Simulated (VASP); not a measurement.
CeSb2Rh2:

```xyz
5
Lattice="0.0000 4.4566 0.0000 4.4566 0.0000 0.0000 2.2283 2.2283 -5.0537" Properties=species:S:1:pos:R:3 pbc="T T T"
Sb    2.2283    2.2283   -1.2634
Sb    4.4566    4.4566   -3.7902
Ce    0.0000    0.0000    0.0000
Rh    2.2283    4.4566   -2.5268
Rh    4.4566    2.2283   -2.5268
```

The cell was built by a generator and needn't be a form met in nature.

Base run:

```yaml
Program: VASP 6.6.1
Functional: PBE
Potentials_or_basis: VASP PAW PBE potentials, release 64 (Sb, Ce, Rh_pv)
Cutoff: 520 eV
k_mesh: 5 × 5 × 5
Occupations: fermi-dirac, width 0.1 eV
Spin: no spin polarisation
```

Its results: band gap on the k mesh none (metal or under the smearing width); pressure 12.3 GPa; largest force 2.223 eV/Å.

Q: The run is repeated on the same cell with these changes: occupations from fermi-dirac, width 0.1 eV to tetrahedron. What comes out?

A: Band gap on the k mesh none (metal or under the smearing width); pressure 11.9 GPa; largest force 2.139 eV/Å.

Caveats: without U or exact exchange the f levels are misplaced, which can close gaps and shift moments and volumes; forces of over 1 eV/Å show positions far from the minimum, so gaps and moduli don't describe the material at rest; tetrahedron occupations give inexact forces and stress in metals (some runs).

Time and hardware: of two timed runs behind this (PBE single point; inputs of 5 atoms), the shorter took 1.7 min of wall time and the longer 2.1 min, on one MPI rank of Intel Xeon Platinum 8259CL (Skylake/Cascade Lake). Launch command: `mpirun -np 1 vasp_std > vasp.out`. The hosts were shared, so the times are rough.
